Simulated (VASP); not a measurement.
```
ZnS
1.0
    1.92287     1.11017     9.44896
   -1.92287     1.11017     9.44896
    0.00000    -2.22033     9.44896
Zn S
3 3
Direct
  0.99997   0.99997   0.99997
  0.22227   0.22227   0.22227
  0.44459   0.44459   0.44459
  0.08328   0.08328   0.08328
  0.52785   0.52785   0.52785
  0.30539   0.30539   0.30539
```

Level of theory: PBE GGA, VASP's PBE PAW potentials (set 64) (plane waves; VASP). Run with 400 eV cut-off, 6×6×6 Γ-centred mesh, Gaussian smearing of 0.050 eV, potentials Zn S.

**Question.** Estimate the energy per atom (σ→0).

**Answer.** 
The energy per atom (σ→0) is -3.423 eV/atom.

The absolute energy has meaning only against runs of the same code, potentials and settings.

The structure comes from a computed database's ZnS entry (R3m); how it stands against other phases isn't given here. It was relaxed first.
